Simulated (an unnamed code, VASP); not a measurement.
## CdS: VASP beside the unnamed code

One calculation is typed for both programs; each brings its own data sets. How far apart do they land? The cell is taken from a series of runs on this material, whose earlier steps may have relaxed, scaled, displaced or heated it; both programs get it as it stands.

Method: plane waves, with VASP 6.6.1 beside it; HSE06, in the unnamed code.

### Step 1. The structure

Symmetry: P6_3mc, No. 186, hexagonal system. The conventional cell has a = 4.001 Å, b = 4.001 Å, c = 6.900 Å, α = 90.00°, β = 90.00°, γ = 120.00°. Nearest to Cd lie 4 S at 2.50 Å. Nearest to S lie 4 Cd at 2.50 Å. Farther neighbours and most contacts between anions are not listed.

### Step 2. The unnamed code: single point, HSE06

The unnamed code runs on its PAW soft_1 files.

A single point takes one fixed geometry, so differences don't come from the geometry; what else differs is listed under the comparison.

input.yaml

```yaml
crystal:
  lattice:
    - [4.00051862, 0.0, 0.0]
    - [-2.00025931, 3.4645507532, 0.0]
    - [0.0, 0.0, 6.9004389573]
  atoms:
    - { symbol: Cd, position: [0.3333333333, 0.6666666667, 0.9931120553] }
    - { symbol: Cd, position: [0.6666666667, 0.3333333333, 0.4931120553] }
    - { symbol: S, position: [0.6666666667, 0.3333333333, 0.1302409447] }
    - { symbol: S, position: [0.3333333333, 0.6666666667, 0.6302409447] }
kpoints:
  mp_grid: { grid: [5, 5, 3] }
scf:
  occupations: { method: fermi_dirac, width: 0.02 }
hamiltonian:
  xc: hse06
  pseudopotentials: { kind: paw, paw: { folder: soft_1 } }
basis:
  ecutwfc: 600
output:
  forces: true
  stress: true
```

Run with:

```
dft run input.yaml --threads 8 --pin off --max-ram 18432MiB --backend cpu --events-out ev --progress --plain --runs-dir out
```

Numbers of over 12 decimals in the logs are rounded to 6 here.

Output:

```text
Warning: output.stress: scf.convergence.dr2_threshold = 1e-7 eV (the SCF's general default) is looser than the 4e-10 eV advised for a printed stress (1e-10 eV for each atom of the cell: 4). What an SCF threshold leaves in a stress goes as its square root, and in the free energy as the threshold itself, and one threshold admits the most on a small cell: [figures from the program's tests cut] Set scf.convergence.dr2_threshold to 4e-10 eV or tighter. The threshold is an SCF's pass mark: one that does not reach it within its budget of iterations ends unconverged, or closes short of it on a stop that the run arms, and scf.convergence.dr2_threshold's page says what that costs each kind of run
Warning: output.stress: scf.exx.energy_threshold = 1e-6 eV is looser than the 4e-8 eV advised for a stress under a hybrid functional (1e-8 eV for each atom of the cell: 4). Every SCF of the exchange loop can meet its threshold on dr2 while the loop round them stops early: no threshold on dr2 bounds what that leaves in the stress. Set scf.exx.energy_threshold to 4e-8 eV or tighter. The threshold is the loop's pass mark: a loop that does not reach it within its budget of cycles ends unconverged, and scf.exx.energy_threshold's page has the law
Engine: dft, aarch64-unknown-linux-gnu
Pseudopotentials: kind: paw
Pseudopotential: Cd, paw, valence charge 20, recommended cutoff 420 eV (normal), soft_1/Cd.paw
Pseudopotential: S, paw, valence charge 6, recommended cutoff 420 eV (normal), soft_1/S.paw
Functional definition: HSE06
  parameter a = 0.25
  parameter omega = 0.11/bohr
  exchange = pbe_x - a*pbe_x_sr(omega) + a*exact_x_sr(omega)
  correlation = pbe_c
Crystal: 4 atoms, lattice volume = 95.640 Å³
Basis set: ecut = 600 eV, 3129 PW (Γ), exchange–correlation on 64×64×120 points (8 copies of the dense FFT grid, shifted against one another)
Bands: 32, of which v1, the nominal top of the filled ones, is band 26 counted from 1 (25 counted from 0)
Symmetry: 12 space group operations
Space group: P63mc (ITA 186), of the structure as read, at distance tolerance 4.6e-5 Å
k-points: 10 of 75 (time reversal used)
Non-local potential: Cd, projectors of the file, l = 0: 3, l = 1: 2, l = 2: 2, l = 3: 1
Non-local potential: S, projectors of the file, l = 0: 2, l = 1: 2, l = 2: 1
PAW form: soft (Blöchl's): semilocal exchange-correlation on the pseudo side does not see the compensation charge
PAW frozen core: Cd, regenerated for the run's functional, and the local potential with it (the file was generated under x = pbe(κ = 0.804, μ = 0.219515), c = pbe(β = 0.066725))
PAW frozen core: S, regenerated for the run's functional, and the local potential with it (the file was generated under x = pbe(κ = 0.804, μ = 0.219515), c = pbe(β = 0.066725))
PAW one-centre angular grid: Cd, 590 points (default); XC on 64 Gauss nodes
PAW one-centre angular grid: S, 110 points (default); XC on 64 Gauss nodes
Initial density: superposition of atomic densities (chi_scale 0.1, normalization cell, long waves kept (reshape's long-wave potential 0.00 eV rms))
Initial wavefunctions: pseudopotential atomic-orbital guess
Functional: x = pbe(κ = 0.804, μ = 0.219515), c = pbe(β = 0.066725), warm-up for x = pbe(κ = 0.804, μ = 0.219515) + 0.25 (exact − pbe) at short range (hse, ω = 0.207870 Å⁻¹), c = pbe(β = 0.066725); HSE06 as pw.x's `hse` composes it (authors' and Libxc's form: `xc: wpbeh`)
SCF iter   1: F=—  HF=-18315.695390 eV  |F-HF|=—  |Δ(HF+E_count)|=         —  Δρ=2.81e-2  dr2=7.09e-1  ethr=1.00e-1  ⟨swp⟩=7.0  Hψ=934  notcnv=0
preconditioner: auto → none  [insulator: Δε(μ)=1.377 eV  Ē_g=12.042 eV  σ=0.020 eV  W_gap=1.00  n_scr=22 (ndim 8)  ℏωp=22.8 eV  f_vac=0.050  D(μ)=0.00/eV (n_scr^D=0)]
SCF iter   2: F=—  HF=-18315.629084 eV  |F-HF|=—  |Δ(HF+E_count)|=   6.63e-2  Δρ=1.30e-2  dr2=8.09e-2  ethr=1.36e-3  ⟨swp⟩=5.4  Hψ=956  notcnv=0  defer=7
SCF iter   3: F=—  HF=-18315.628012 eV  |F-HF|=—  |Δ(HF+E_count)|=   1.07e-3  Δρ=5.76e-3  dr2=1.62e-2  ethr=1.56e-4  ⟨swp⟩=3.8  Hψ=682  notcnv=0  defer=1
iter 4 solved again at ethr=1.23e-6 eV; its pass at ethr=3.11e-5 eV (dr2=6.42e-4 eV) is discarded
SCF iter   4: F=—  HF=-18315.630522 eV  |F-HF|=—  |Δ(HF+E_count)|=   2.51e-3  Δρ=8.97e-4  dr2=6.77e-4  ethr=1.23e-6  ⟨swp⟩=4.2  Hψ=1477  notcnv=0  defer=2
SCF iter   5: F=-18315.630263 eV  HF=-18315.630293 eV  |F-HF|=3.00e-5  |Δ(HF+E_count)|=   2.29e-4  Δρ=3.90e-4  dr2=7.78e-5  ethr=1.23e-6  ⟨swp⟩=3.3  Hψ=710  notcnv=0  defer=3
SCF 1 stopped early in 5 iterations: F = -18315.630263 eV  dr2 = 7.78e-5
  greatest PAW one-centre occupation: 1.000 electrons in one spin orbital (limit 2), on the Cd atom at site 1 (counted from 0), in its partial waves of l = 0
Initial density: handed on by an earlier stage of this run
Initial wavefunctions: those handed on with the density
Functional: x = pbe(κ = 0.804, μ = 0.219515) + 0.25 (exact − pbe) at short range (hse, ω = 0.207870 Å⁻¹), c = pbe(β = 0.066725); HSE06 as pw.x's `hse` composes it (authors' and Libxc's form: `xc: wpbeh`)
Exchange kernel: α = 0.2500, screened, ω = 0.2079 Å⁻¹, Wigner–Seitz truncation, v(0) = 1045.0553 eV·Å³, q-mesh 5×5×3, nearest image of the exchange supercell L = 20.00 Å, pair-density grid 20×20×36, without the augmentation charges, whose exchange is taken in its separable form by FFT convolution over the k-point mesh (sized by the pseudopotential files, 30×30×60 at the most), smooth part of the exact exchange by density-matrix convolution
Frozen-core exchange: fock
SCF iter   1: F=—  HF=-18324.428329 eV  |F-HF|=—  |Δ(HF+E_count)|=         —  Δρ=7.10e-3  dr2=3.72e-2  ethr=1.50e-6  ⟨swp⟩=7.2  Hψ=1579  notcnv=0
preconditioner: auto → none  [insulator: Δε(μ)=2.131 eV  Ē_g=13.830 eV  σ=0.020 eV  W_gap=1.00  n_scr=22 (ndim 8)  ℏωp=22.8 eV  f_vac=0.113  D(μ)=0.00/eV (n_scr^D=0)]
SCF iter   2: F=—  HF=-18324.417615 eV  |F-HF|=—  |Δ(HF+E_count)|=   1.07e-2  Δρ=1.78e-3  dr2=3.26e-3  ethr=1.50e-6  ⟨swp⟩=4.0  Hψ=1069  notcnv=0
SCF iter   3: F=—  HF=-18324.430680 eV  |F-HF|=—  |Δ(HF+E_count)|=   1.31e-2  Δρ=1.51e-3  dr2=1.52e-3  ethr=1.50e-6  ⟨swp⟩=4.0  Hψ=1044  notcnv=0
SCF iter   4: F=—  HF=-18324.430323 eV  |F-HF|=—  |Δ(HF+E_count)|=   3.58e-4  Δρ=3.86e-4  dr2=1.02e-4  ethr=1.50e-6  ⟨swp⟩=3.0  Hψ=732  notcnv=0
SCF iter   5: F=—  HF=-18324.430526 eV  |F-HF|=—  |Δ(HF+E_count)|=   2.04e-4  Δρ=1.48e-4  dr2=1.45e-5  ethr=1.63e-7  ⟨swp⟩=3.5  Hψ=737  notcnv=0
SCF iter   6: F=-18324.430523 eV  HF=-18324.430523 eV  |F-HF|=3.26e-8  |Δ(HF+E_count)|=   3.88e-6  Δρ=2.16e-5  dr2=1.25e-6  ethr=2.57e-8  ⟨swp⟩=3.0  Hψ=755  notcnv=0
SCF 2 stopped early in 6 iterations: F = -18324.430523 eV  dr2 = 1.25e-6
  Residual-converged pass: ⟨swp⟩=4.0  Hψ=863  notcnv=0  max |occ|·‖R‖ = 6.5e-6 eV (tolerance 6.7e-6 eV)  dr2=1.25e-6  dr2_onsite=2.21e-8  max |Δocc| = 0.0e0
  greatest PAW one-centre occupation: 1.002 electrons in one spin orbital (limit 2), on the Cd atom at site 1 (counted from 0), in its partial waves of l = 0
hybrid outer 1: dexx = +1.544e-2 eV, tail = 5.75e-5 eV
Exchange kernel: α = 0.2500, screened, ω = 0.2079 Å⁻¹, Wigner–Seitz truncation, v(0) = 1045.0553 eV·Å³, q-mesh 5×5×3, nearest image of the exchange supercell L = 20.00 Å, pair-density grid 20×20×36, without the augmentation charges, whose exchange is taken in its separable form by FFT convolution over the k-point mesh (sized by the pseudopotential files, 30×30×60 at the most), smooth part of the exact exchange by density-matrix convolution
Frozen-core exchange: fock
SCF iter   1: F=—  HF=-18324.430730 eV  |F-HF|=—  |Δ(HF+E_count)|=         —  Δρ=4.68e-5  dr2=4.83e-7  ethr=5.53e-7  ⟨swp⟩=4.9  Hψ=809  notcnv=0
preconditioner: auto → none  [insulator: Δε(μ)=2.173 eV  Ē_g=13.762 eV  σ=0.020 eV  W_gap=1.00  n_scr=22 (ndim 8)  ℏωp=22.8 eV  f_vac=0.121  D(μ)=0.00/eV (n_scr^D=0)]
SCF iter   2: F=—  HF=-18324.430730 eV  |F-HF|=—  |Δ(HF+E_count)|=   1.26e-7  Δρ=1.62e-5  dr2=1.68e-7  ethr=8.61e-10  ⟨swp⟩=4.0  Hψ=939  notcnv=0
SCF iter   3: F=—  HF=-18324.430730 eV  |F-HF|=—  |Δ(HF+E_count)|=   1.89e-8  Δρ=3.65e-6  dr2=3.70e-8  ethr=2.54e-10  ⟨swp⟩=3.0  Hψ=741  notcnv=0
SCF iter   4: F=—  HF=-18324.430730 eV  |F-HF|=—  |Δ(HF+E_count)|=   2.55e-7  Δρ=2.58e-6  dr2=4.97e-9  ethr=1.76e-11  ⟨swp⟩=4.6  Hψ=1059  notcnv=0  defer=3
SCF iter   5: F=-18324.430730 eV  HF=-18324.430730 eV  |F-HF|=3.42e-10  |Δ(HF+E_count)|=   2.06e-9  Δρ=7.76e-7  dr2=5.55e-10  ethr=8.53e-12  ⟨swp⟩=3.0  Hψ=658  notcnv=0
SCF 3 converged in 5 iterations: F = -18324.430730 eV  dr2 = 5.55e-10
  Residual-converged pass: ⟨swp⟩=3.1  Hψ=738  notcnv=0  max |occ|·‖R‖ = 5.8e-7 eV (tolerance 6.3e-7 eV)  dr2=5.27e-10  dr2_onsite=1.41e-10  max |Δocc| = 0.0e0
hybrid outer 2: dexx = +5.388e-7 eV, tail = 3.30e-8 eV, Δε = 3.52e-3 eV (about 1.05e-4 eV left of the loop's levels), ΔF = 5.62e-3 eV/Å (tail 8.06e-4)
hybrid SCF converged: 2 outer / 11 inner (+5 warm-up), last move |dexx| = 5.39e-7 eV, tail = 3.30e-8 eV
Stability not checked: this state was not tested for a lower state beside it, because the functional holds exact exchange (a hybrid, or Hartree-Fock), whose exchange loop this test does not read (fock_operator; see scf.lower_state_search)
Free energy (F): -18324.430730 eV
Frozen-core exchange: fock
Harris-Foulkes:  -18324.430730 eV  (|F-HF|=3.42e-10)
Internal energy: -18324.430730 eV  (E = F + TS)
E sigma→0 (E₀):  -18324.430730 eV
Fermi energy:    7.965787 eV
--- Per-component energies (eV) ---
  E_band       = -1117.810413
  E_kinetic    = 1096.309007
  E_local      = -7976.238041  (includes V_loc(G=0)·N_el)
  E_nonlocal   = 307.106926
  E_hartree    = 3642.855283
  E_xc         = -394.666109
  E_vxc        = -445.633992  (∫ρ·V_xc dr)
  E_exx        = -199.569810  (= α·E_x^exact, valence–valence)
  E_paw        = -9323.700614  (= ΣΔE_a)
  E_vpaw       = -985.927773  (= ΣTr[D̂ρ^β])
  E_aug_tail   = -0.000137  (compensation charges beyond the density's cutoff)
  E_ewald      = -5475.136519
  E_core_change = -1.390719  (= ΣΔE_core)
  E_smearing   = -0.000000  (= −TS)
  E_closure    = 0.000004  (closes the sum)
  Σ components = -18324.430730   (vs F -18324.430730, Δ=0.00e0)
--- Forces (eV/Å), atoms counted from 1 ---
  atom   1  Cd     0.00000000    -0.00000000    -0.01019997
  atom   2  Cd     0.00000000     0.00000000    -0.01019997
  atom   3  S     -0.00000000     0.00000000     0.01026474
  atom   4  S     -0.00000000    -0.00000000     0.01026474
  max |Σ_I F_I| component: 1.30e-4 eV/Å
--- Stress (GPa, compression-positive) ---
        5.258019       0.000000       0.000000
       -0.000000       5.258019       0.000000
        0.000000       0.000000       2.126332
  P = ⅓ Tr σ = 4.2141 GPa (42.141 kbar)
--- Band table (eV; the first three rows and the last of 10) ---
  k-point 0: bands = [... 22 lower, 6.0667, 6.5788, 6.8723, 6.8723, 9.0454]
  k-point 1: bands = [... 22 lower, 6.2566, 6.2566, 6.6585, 6.6585, 10.3568]
  k-point 2: bands = [... 22 lower, 5.2608, 5.5917, 6.2954, 6.5806, 10.4095]
  k-point 9: bands = [... 22 lower, 4.0934, 4.8315, 4.9104, 5.3515, 11.7365]
  guard bands above this table: 5 of the run's 32 bands. The solve was not asked for them (output.publish_guard_bands: true or output.eigenvalues: true publishes all)
```

Together with a second run for the bands (not shown), it took 11 min on 8 threads of Arm Neoverse N1, shared host.

The run ends at a pressure of 4.21 GPa, with forces up to 0.010 eV/Å.

(Continued in part 2 of 2.)

[Lines on the potential files, build, host, timing and source positions are cut from VASP's logs without a mark.]

[Logs are printed without paths, hosts, clocks, repeated set-up lines and the standing remarks that a program may print on its own settings, such as how far it seeks lower states.]

[Hosts, paths, dates, database ids (printed as entryN), source tags and the programs' standing remarks are cut or masked in the printed files.]

[VASP runs that did not converge can be left out without a line of their own.]
